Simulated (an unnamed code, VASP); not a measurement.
# Cross-check of AlGaP2 between VASP and the unnamed code, part 2 of 2

One calculation is typed for both programs; each brings its own data sets. How far apart do they land? The cell is generated by rule, not measured, and may not be a known phase. The cell is taken from a series of runs on this material, whose earlier steps may have relaxed, scaled, displaced or heated it; both programs get it as it stands.

VASP 6.6.1 and the unnamed code.

So far: Set-up; the unnamed code: G0W0 gap, LDA; VASP: G0W0 gap, LDA.

## (3) VASP: G0W0 gap, LDA (continued)

Level of this step: G0W0 on LDA; plane waves and PAW (Ga_d_GW, P_GW, Al_GW); invented cell (VASP).

Numbers of over 12 decimals in the logs are rounded to 6 here.

OUTCAR, selected parts (step 3):

```text
ion  position               nearest neighbor table
   1  0.000  0.000  0.063-   3 2.34   3 2.34   6 2.34   6 2.34
   2  0.500  0.500  0.312-   3 2.34   3 2.34   4 2.34   4 2.34
   3  0.500  0.000  0.188-   1 2.34   2 2.34   2 2.34   1 2.34
   4  0.000  0.500  0.436-   2 2.34   2 2.34   7 2.35   7 2.35
   5  0.500  0.000  0.688-   7 2.35   8 2.35   8 2.35   7 2.35
   6  0.000  0.500  0.939-   1 2.34   1 2.34   8 2.35   8 2.35
   7  0.000  0.000  0.562-   4 2.35   4 2.35   5 2.35   5 2.35
   8  0.500  0.500  0.813-   6 2.35   6 2.35   5 2.35   5 2.35

  LATTYP: Found a simple tetragonal cell.
 ALAT       =     3.8306880266
 C/A-ratio  =     2.8223968853

 Subroutine GETGRP returns: Found  8 space group operations
 (whereof  4 operations were pure point group operations)

The static configuration has the point symmetry C_2v.
 The point group associated with its full space group is D_2d.

 Found      6 irreducible k-points:

   k-points           NKPTS =      6   k-points in BZ     NKDIM =     16   number of bands    NBANDS=    196

   dimension x,y,z NGX =    28 NGY =   28 NGZ =   80
   dimension x,y,z NGXF=    56 NGYF=   56 NGZF=  160

   ENCUT  =  430.0 eV  31.60 Ry    5.62 a.u.   6.48  6.48 18.28*2*pi/ulx,y,z

   NELECT =      52.0000    total number of electrons

  energy-cutoff  :      430.00
  volume of cell :      158.65
      direct lattice vectors                 reciprocal lattice vectors
     3.830688027  0.000000000  0.000000000     0.261049710  0.000000000  0.000000000
     0.000000000  3.830688027  0.000000000     0.000000000  0.261049710  0.000000000
     0.000000000  0.000000000 10.811721955     0.000000000  0.000000000  0.092492205

 k-points in reciprocal lattice and weights: Automatic mesh
   0.00000000  0.00000000  0.00000000       0.063
   0.25000000  0.00000000  0.00000000       0.250
   0.50000000  0.00000000  0.00000000       0.125
   0.25000000  0.25000000  0.00000000       0.250
   0.50000000  0.25000000  0.00000000       0.250
   0.50000000  0.50000000  0.00000000       0.063

 E-fermi :   4.8878

 QP shifts <psi_nk| G(iteration)W_0 |psi_nk>: iteration 1
 for sc-GW calculations column KS-energies equals QP-energies in previous step
 and V_xc(KS)=  KS-energies - (<T + V_ion + V_H > + <T+V_H+V_ion>^1  + <V_x>^1)
 k-point   1 :       0.0000    0.0000    0.0000
  band No.  KS-energies  QP-energies   sigma(KS)   V_xc(KS)     V^pw_x(r,r')   Z            occupation Imag(sigma)
    ...
     23       2.6509       2.4064     -12.0408     -11.7134     -14.0768       0.7465       2.0000       0.0505
     24       4.2018       4.0613     -12.6654     -12.4805     -14.1420       0.7601       2.0000       0.0363
     25       4.2090       4.0427     -12.7387     -12.5201     -14.3585       0.7605       2.0000       0.0375
     26       4.2090       4.0427     -12.7387     -12.5201     -14.3585       0.7605       2.0000       0.0375
     27       5.5841       6.0266      -8.4897      -9.0559      -4.9140       0.7816       0.0000      -0.0536
     28       6.0828       6.7164      -9.2655     -10.0823      -5.6775       0.7757       0.0000      -0.0518
     29       6.3393       7.0898      -9.7905     -10.7617      -6.1391       0.7727       0.0000      -0.0509
     30       6.6336       7.2315      -8.9036      -9.6749      -5.2085       0.7751       0.0000      -0.0546
    ...

 k-point   2 :       0.2500    0.0000    0.0000
  band No.  KS-energies  QP-energies   sigma(KS)   V_xc(KS)     V^pw_x(r,r')   Z            occupation Imag(sigma)
    ...
     23       2.8957       2.6503     -12.1370     -11.8102     -14.0978       0.7507       2.0000       0.0484
     24       2.9121       2.6802     -12.1763     -11.8674     -14.1375       0.7508       2.0000       0.0486
     25       3.0092       2.8321     -12.0000     -11.7651     -13.7419       0.7539       2.0000       0.0427
     26       3.9917       3.8186     -12.6818     -12.4533     -14.3650       0.7578       2.0000       0.0392
     27       6.3078       6.8613      -8.9140      -9.6270      -5.2269       0.7763       0.0000      -0.0553
     28       7.1038       7.8660     -10.1823     -11.1758      -6.4486       0.7672       0.0000      -0.0562
     29       7.2260       7.9030      -9.6576     -10.5417      -5.8548       0.7657       0.0000      -0.0592
     30       7.9288       8.6686      -9.5924     -10.5674      -5.4856       0.7588       0.0000      -0.0672
    ...

 k-point   3 :       0.5000    0.0000    0.0000
  band No.  KS-energies  QP-energies   sigma(KS)   V_xc(KS)     V^pw_x(r,r')   Z            occupation Imag(sigma)
    ...
     23       3.2221       3.0247     -12.4794     -12.2177     -14.3679       0.7544       2.0000       0.0443
     24       3.2251       3.0104     -12.3892     -12.1039     -14.2804       0.7522       2.0000       0.0455
     25       3.2307       3.0298     -12.3518     -12.0848     -14.1886       0.7521       2.0000       0.0440
     26       3.2395       3.0411     -12.3588     -12.0951     -14.1906       0.7524       2.0000       0.0440
     27       6.2817       7.0339      -9.8751     -10.8493      -6.2320       0.7721       0.0000      -0.0513
     28       6.3161       7.0630      -9.8486     -10.8158      -6.2076       0.7723       0.0000      -0.0518
     29       7.6211       8.2686      -9.1159      -9.9621      -5.0980       0.7652       0.0000      -0.0653
     30       7.6298       8.2814      -9.0976      -9.9484      -5.0886       0.7658       0.0000      -0.0654
    ...

 k-point   4 :       0.2500    0.2500    0.0000
  band No.  KS-energies  QP-energies   sigma(KS)   V_xc(KS)     V^pw_x(r,r')   Z            occupation Imag(sigma)
    ...
     23       2.6435       2.4129     -12.0089     -11.7003     -13.9663       0.7471       2.0000       0.0488
     24       2.6559       2.4221     -12.0117     -11.6989     -13.9775       0.7470       2.0000       0.0493
     25       3.1410       2.9376     -12.2745     -12.0043     -14.1042       0.7529       2.0000       0.0439
     26       3.1506       2.9485     -12.2810     -12.0128     -14.1134       0.7537       2.0000       0.0442
     27       6.5340       7.1570      -9.1179      -9.9209      -5.4615       0.7759       0.0000      -0.0526
     28       7.5007       8.1582      -9.2601     -10.1176      -5.3172       0.7668       0.0000      -0.0620
     29       7.5779       8.2638      -9.4034     -10.2980      -5.4507       0.7667       0.0000      -0.0620
     30       8.0936       8.6980      -9.1355      -9.9265      -5.0549       0.7641       0.0000      -0.0687
    ...

[... 2 further parts left out ...]
```

## (4) Side by side

Known differences besides the potentials themselves: the two LDA forms differ slightly; fixed occupations in the unnamed code, narrow Gaussian smearing in VASP; the cutoff is 420 eV in the unnamed code and 430 eV in VASP; VASP's log shows a relativistic correction to its local exchange, the unnamed code's none; the unnamed code integrates over frequency by contour deformation, VASP on a grid of NOMEGA points; the unnamed code's G0W0 levels solve the quasiparticle equation, VASP's are linearised. Total energies have different zeros and are not compared.

Both answers:

```
                   quantity  unnamed  VASP  difference
  G0W0 gap on the mesh (eV)    1.94  1.94        0.00
Kohn-Sham gap under it (eV)    1.36  1.36        0.00
```

## (5) What came out

| Quantity | Value |
| --- | --- |
| difference in G0W0 gap on the mesh (G0W0 gap, LDA) | -0.0029 eV |

In words: The difference in G0W0 gap on the mesh is -0.0029 eV (G0W0 gap, LDA). Such differences can come from data sets, numerical settings and the points named under the comparisons, not from the functional's error against experiment.

Wall times of the underlying runs (G0W0, LDA, AlGaP2, 8 atoms, k-mesh 4×4×1, screening cutoff 141.5 eV), on shared hosts:

| program | cutoff | bands | empty bands | frequencies | hardware | wall time |
| --- | --- | --- | --- | --- | --- | --- |
| VASP | 430 eV | 196 | – | – | 1 × NVIDIA H100 80GB HBM3 (shared with other runs) with 1 MPI rank × 3 threads of AMD EPYC 7R13 (Zen 3) | not given |
| unnamed code | 420 eV | – | 170 | contour deformation | 4 threads of Arm Neoverse V1 | 28 s |

Each time is that of one step. Some steps read the files of earlier runs, which need not all be listed here.

[Lines on the potential files, build, host, timing and source positions are cut from VASP's logs without a mark.]

[Logs are printed without paths, hosts, clocks, repeated set-up lines and the standing remarks that a program may print on its own settings, such as how far it seeks lower states.]

[Hosts, paths, dates, database ids (printed as entryN), source tags and the programs' standing remarks are cut or masked in the printed files.]

[VASP runs that did not converge can be left out without a line of their own.]
